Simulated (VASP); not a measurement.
These are PBE GGA, VASP's PBE PAW potentials (set 64) (plane waves; VASP) values and carry that method's errors.

The input files of a VASP run:

File POSCAR:
```
Rb
1
   -1.7935830160     1.7935830160     1.7935830160
    1.7935830160    -1.7935830160     1.7935830160
    1.7935830160     1.7935830160    -1.7935830160
Rb
1
Direct
  0.0000000000   0.0000000000   0.0000000000
```

### INCAR
```
! general
SYSTEM   =  Rb
PREC     =  Accurate
ENCUT    =  500
LREAL    =  .False.
LASPH    =  .True.

! electronic loop
EDIFF    =  1E-6
NELM     =  100
ALGO     =  Normal
LMAXMIX  =  4

! smearing
ISMEAR   =  1
SIGMA    =  0.1

! functional
GGA      =  PE

! ions
IBRION   =  2
NSW      =  40
ISIF     =  3
EDIFFG   =  -0.02
PSTRESS  =  300

! output
LWAVE    =  .False.
LCHARG   =  .False.
```

**KPOINTS**
```
Regular mesh
0
G
14 14 14
0 0 0
```

POTCAR, in this order: Rb_sv (PBE.64 set). Program: vasp_std.

The resulting files:

### OUTCAR
```
 ion  position               nearest neighbor table
   1  0.000  0.000  0.000-
  LATTYP: Found a body centered cubic cell.
 ALAT       =     3.5871660320
 Subroutine PRICEL returns:
 Original cell was already a primitive cell.
 Subroutine GETGRP returns: Found 48 space group operations
The static configuration has the point symmetry O_h .
The dynamic configuration has the point symmetry O_h .
 Subroutine INISYM returns: Found 48 space group operations
 Subroutine IBZKPT returns following result:
 Found    104 irreducible k-points:

 Following reciprocal coordinates:
            Coordinates               Weight
  0.000000  0.000000  0.000000      1.000000
  0.071429  0.000000  0.000000     12.000000
  0.142857  0.000000  0.000000     12.000000
  0.214286  0.000000  0.000000     12.000000
  0.285714  0.000000  0.000000     12.000000
  0.357143  0.000000  0.000000     12.000000
  0.428571  0.000000  0.000000     12.000000
  0.500000  0.000000  0.000000      6.000000
  0.071429  0.071429  0.000000     24.000000
  0.142857  0.071429  0.000000     48.000000
...
```

### OSZICAR
```
       N       E                     dE             d eps       ncg     rms          rms(c)
DAV:   1     0.294726766737E+02    0.29473E+02   -0.47704E+03  1680   0.983E+02
DAV:   2     0.206392946808E+01   -0.27409E+02   -0.27060E+02  2288   0.141E+02
DAV:   3     0.168386650119E+01   -0.38006E+00   -0.37005E+00  2032   0.187E+01
DAV:   4     0.167972995151E+01   -0.41365E-02   -0.41352E-02  2600   0.130E+00
DAV:   5     0.167971263493E+01   -0.17317E-04   -0.17316E-04  2072   0.614E-02    0.493E+00
DAV:   6     0.172540546400E+01    0.45693E-01   -0.79026E-02  1912   0.194E+00    0.293E+00
DAV:   7     0.173151570402E+01    0.61102E-02   -0.74839E-02  2504   0.185E+00    0.667E-01
DAV:   8     0.173093132407E+01   -0.58438E-03   -0.49040E-03  1848   0.735E-01    0.831E-02
DAV:   9     0.173100991689E+01    0.78593E-04   -0.28263E-04  1960   0.163E-01    0.352E-02
DAV:  10     0.173101262517E+01    0.27083E-05   -0.13541E-05  2608   0.323E-02    0.474E-03
DAV:  11     0.173101230865E+01   -0.31652E-06   -0.97154E-07  1288   0.917E-03
   1 F= 0.60525182E+01 E0= 0.60524651E+01  d E =0.605252E+01
       N       E                     dE             d eps       ncg     rms          rms(c)
DAV:   1     0.176311477415E+01    0.32102E-01   -0.93084E-02  1896   0.234E+00    0.323E-01
DAV:   2     0.176654373759E+01    0.34290E-02   -0.69086E-03  1760   0.717E-01    0.145E-01
DAV:   3     0.176734278941E+01    0.79905E-03   -0.42068E-03  2352   0.429E-01    0.254E-02
DAV:   4     0.176732593174E+01   -0.16858E-04   -0.35901E-05  1824   0.628E-02    0.174E-02
DAV:   5     0.176730371551E+01   -0.22216E-04   -0.81727E-06  2368   0.290E-02    0.132E-02
DAV:   6     0.176729062575E+01   -0.13090E-04   -0.90866E-06  2480   0.316E-02    0.571E-03
DAV:   7     0.176728969032E+01   -0.93543E-06   -0.48115E-07   896   0.846E-03
   2 F= 0.60522685E+01 E0= 0.60520550E+01  d E =-.249721E-03
```

File OUTCAR:
```
------------------------ aborting loop because EDIFF is reached ----------------------------------------
  FORCE on cell =-STRESS in cart. coord.  units (eV):
  Direction    XX          YY          ZZ          XY          YZ          ZX
  --------------------------------------------------------------------------------------
  Total        4.2867334      4.2867334      4.2867334      0.0000000      0.0000000     -0.0000000
  in kB      300.1228422    300.1228422    300.1228422      0.0000000      0.0000000     -0.0000000
  external PRESSURE =       0.1228422 kB  Pullay stress =     300.0000000 kB
  volume of cell :       22.88
      direct lattice vectors                 reciprocal lattice vectors
    -1.788515350  1.788515350  1.788515350     0.000000000  0.279561481  0.279561481
     1.788515350 -1.788515350  1.788515350     0.279561481  0.000000000  0.279561481
     1.788515350  1.788515350 -1.788515350     0.279561481  0.279561481  0.000000000
 POSITION                                       TOTAL-FORCE (eV/Angst)
 -----------------------------------------------------------------------------------
      1.78852      1.78852      1.78852         0.000000     -0.000000      0.000000
 -----------------------------------------------------------------------------------
    total drift:                               -0.000000     -0.000000      0.000000
  FREE ENERGIE OF THE ION-ELECTRON SYSTEM (eV)
  ---------------------------------------------------
  free  energy   TOTEN  =         1.7672896903 eV

  energy  without entropy=        1.7666492148  energy(sigma->0) =        1.76707620
  enthalpy is  TOTEN    =         6.0522685054 eV   P V=        4.2849788150

 reached required accuracy - stopping structural energy minimisation
```
(Selected blocks of OUTCAR.)

### CONTCAR
```
Rb
   1.00000000000000
    -1.7885153498769222    1.7885153498769222    1.7885153498769220
     1.7885153498769222   -1.7885153498769222    1.7885153498769220
     1.7885153498769222    1.7885153498769222   -1.7885153498769220
  Rb
     1
Direct
     1.0000000000000000    1.0000000000000000    1.0000000000000000
```

The compound is Rb in the bcc structure. This run relaxes it under an external pressure of 30 GPa. Real rubidium leaves the bcc structure well below this pressure, so the compressed bcc cell is hypothetical. Symmetry was kept, so distortions that lower it aren't found.
